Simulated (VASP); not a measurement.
Input:

```cif
data_Be2
_chemical_formula_sum 'Be2'
_space_group_name_H-M_alt 'P 1'
_space_group_IT_number 1
_cell_length_a 2.26671
_cell_length_b 2.26671
_cell_length_c 3.55749
_cell_angle_alpha 90.000
_cell_angle_beta 90.000
_cell_angle_gamma 120.000
loop_
_space_group_symop_operation_xyz
  'x, y, z'
loop_
_atom_site_label
_atom_site_type_symbol
_atom_site_fract_x
_atom_site_fract_y
_atom_site_fract_z
_atom_site_occupancy
Be1 Be 0.33333 0.66667 0.25000 1
Be2 Be 0.66667 0.33333 0.75000 1
```

Computed with PBE GGA, VASP's PBE PAW potentials (set 64) (plane waves; VASP). Run with 480 eV cut-off, 18×18×10 Γ-centred mesh, first-order Methfessel-Paxton smearing of 0.10 eV, potentials Be.

Each relaxation starts from this cell; other phases were not tried. The cell's volume is close to that at zero pressure, but its c/a ratio is not fully relaxed: it would still shrink in the plane (stress -0.9 GPa) and grow along c (1.9 GPa). The changes in a and c hold this relaxation as well as the effect of pressure.

Q: The cell is relaxed at 1 GPa. What happens?

A: The volume per atom goes from 7.91 to 7.85 Å³ (-0.8 %), and the cell becomes a = 2.255 Å, b = 2.255 Å, c = 3.566 Å, α = 90.00°, β = 90.00°, γ = 120.00°, space group P6_3/mmc. The longer c comes from the starting cell's unrelaxed c/a ratio, not from the pressure.

Q: The cell is relaxed at 5 GPa. What happens?

A: The volume per atom goes from 7.91 to 7.61 Å³ (-3.8 %), and the cell becomes a = 2.231 Å, b = 2.231 Å, c = 3.532 Å, α = 90.00°, β = 90.00°, γ = 120.00°, space group P6_3/mmc.

Failed runs are left out, and for metals the shear rows, which the mesh's noise covers.

The compound is Be in the hcp structure.
